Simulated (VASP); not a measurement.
Method: PBE GGA, VASP's PBE PAW potentials (set 64) (plane waves; VASP).

The input files of a VASP run:

KPOINTS:
```
Automatic mesh
0
Gamma
3 5 1
0 0 0
```

POSCAR:
```
MgTe(110) slab
1.0
  6.5078727226   0.0000000000   0.0000000000
  0.0000000000   4.6017614044   0.0000000000
  0.0000000000   0.0000000000  24.4088318946
Mg Te
4 4
Cart
  6.1760151907   0.0000000000  15.0600230677
  3.4160806935   2.3008807022  13.5090018153
  0.1621443322   0.0000000000  10.8998300793
  2.9220788294   2.3008807022   9.3488088269
  1.7784048229   0.0000000000  13.2626080480
  4.8991810994   2.3008807022  15.8515039288
  1.6452447381   0.0000000000   8.5573279658
  5.0323411842   2.3008807022  11.1462238466
```

INCAR:
```
ALGO = Normal
DIPOL = 0.5 0.5 0.5
EDIFF = 1E-6
ENCUT = 400
GGA = PE
IDIPOL = 3
ISMEAR = 0
LASPH = .True.
LCHARG = .False.
LDIPOL = .True.
LMAXMIX = 4
LORBIT = 11
LREAL = .False.
LVHAR = .True.
LWAVE = .False.
NELM = 100
NELMIN = 4
PREC = Normal
SIGMA = 0.05
SYSTEM = MgTe(110) slab
```

POTCAR, in this order: Mg Te (PBE.64 set). Program: vasp_std. Read from the step before: WAVECAR.

What VASP printed:

OSZICAR:
```
       N       E                     dE             d eps       ncg     rms          rms(c)
DAV:   1    -0.244584094131E+02   -0.24458E+02   -0.41397E-05   277   0.284E-02    0.784E-03
DAV:   2    -0.244584075467E+02    0.18663E-05   -0.80634E-06   302   0.133E-02    0.814E-03
DAV:   3    -0.244584072438E+02    0.30297E-06   -0.64678E-07   166   0.393E-03    0.715E-03
DAV:   4    -0.244584070161E+02    0.22767E-06   -0.60981E-07   136   0.375E-03
   1 F= -.24458407E+02 E0= -.24458407E+02  d E =-.220240E-12
```

OUTCAR:
```
------------------------ aborting loop because EDIFF is reached ----------------------------------------
  FORCE on cell =-STRESS in cart. coord.  units (eV):
  Direction    XX          YY          ZZ          XY          YZ          ZX
  --------------------------------------------------------------------------------------
  Total       -0.4119679     -0.8996219      0.0818990      0.0000000      0.0000000      0.0000000
  in kB       -0.9029502     -1.9717890      0.1795060      0.0000000      0.0000000      0.0000000
  external PRESSURE =      -0.8984110 kB  Pullay stress =       0.0000000 kB
  volume of cell :      730.99
      direct lattice vectors                 reciprocal lattice vectors
     6.507872723  0.000000000  0.000000000     0.153660043  0.000000000  0.000000000
     0.000000000  4.601761404  0.000000000     0.000000000  0.217308094  0.000000000
     0.000000000  0.000000000 24.408831895     0.000000000  0.000000000  0.040968777
 POSITION                                       TOTAL-FORCE (eV/Angst)
 -----------------------------------------------------------------------------------
      6.17602      0.00000     15.06002         0.004132      0.000000     -0.011063
      3.41608      2.30088     13.50900        -0.009259      0.000000     -0.008664
      0.16214      0.00000     10.89983        -0.009259      0.000000      0.008664
      2.92208      2.30088      9.34881         0.004132      0.000000      0.011063
      1.77840      0.00000     13.26261        -0.001727      0.000000     -0.003786
      4.89918      2.30088     15.85150         0.006854      0.000000      0.027096
      1.64524      0.00000      8.55733         0.006854      0.000000     -0.027096
      5.03234      2.30088     11.14622        -0.001727      0.000000      0.003786
 -----------------------------------------------------------------------------------
    total drift:                               -0.000214     -0.000000     -0.000002
  FREE ENERGIE OF THE ION-ELECTRON SYSTEM (eV)
  ---------------------------------------------------
  free  energy   TOTEN  =       -24.4584070161 eV

  energy  without entropy=      -24.4584070161  energy(sigma->0) =      -24.45840702

 total charge

# of ion       s       p       d       tot
------------------------------------------
    1        0.189   0.115   0.019   0.323
    2        0.173   0.124   0.022   0.319
    3        0.173   0.124   0.022   0.319
    4        0.189   0.115   0.019   0.323
    5        1.338   2.134   0.010   3.482
    6        1.353   2.092   0.011   3.456
    7        1.353   2.092   0.011   3.456
    8        1.338   2.134   0.010   3.482
--------------------------------------------------
tot          6.105   8.930   0.125  15.160
```
(Selected blocks of OUTCAR.)

**OUTCAR**
```
 val. band max:       -2.9898641757   @ k =   0.0000   0.0000   0.0000

 cond. band min:      -0.4408506717   @ k =   0.0000   0.0000   0.0000


 Fermi energy:        -2.7507621154

 k-point     1 :       0.0000    0.0000    0.0000
  band No.  band energies     occupation
      1     -12.9559      2.00000
      2     -12.5105      2.00000
      3     -12.1732      2.00000
      4     -12.1595      2.00000
      5      -5.8245      2.00000
      6      -5.0104      2.00000
      7      -4.9743      2.00000
      8      -4.4812      2.00000
      9      -3.9799      2.00000
     10      -3.9675      2.00000
     11      -3.7102      2.00000
     12      -3.4774      2.00000
     13      -3.1598      2.00000
     14      -3.1561      2.00000
     15      -3.1424      2.00000
     16      -2.9899      2.00000
     17      -0.4409      0.00000
     18      -0.0258      0.00000
     19       0.4046      0.00000
     20       0.9049      0.00000
     21       1.2736      0.00000

 k-point     2 :       0.3333    0.0000    0.0000
  band No.  band energies     occupation
      1     -12.8196      2.00000
      2     -12.5682      2.00000
      3     -12.2343      2.00000
      4     -12.1969      2.00000
      5      -5.8412      2.00000
      6      -5.5763      2.00000
      7      -4.8225      2.00000
      8      -4.3488      2.00000
      9      -3.7624      2.00000
     10      -3.6445      2.00000
     11      -3.6227      2.00000
     12      -3.4072      2.00000
     13      -3.2839      2.00000
     14      -3.2624      2.00000
     15      -3.2292      2.00000
     16      -3.0491      2.00000
     17       0.2640      0.00000
     18       0.4357      0.00000
     19       0.5149      0.00000
     20       0.5636      0.00000
     21       1.1632      0.00000

 k-point     3 :       0.0000    0.2000    0.0000
  band No.  band energies     occupation
      1     -12.8465      2.00000
      2     -12.4572      2.00000
      3     -12.1297      2.00000
...
```

Unless said otherwise, spin-orbit coupling is left out, though it shifts the bands of the heavy elements here.

The cell is a thin slab with vacuum, built from MgTe (zinc blende, whereas wurtzite is the usual form): (110) face.
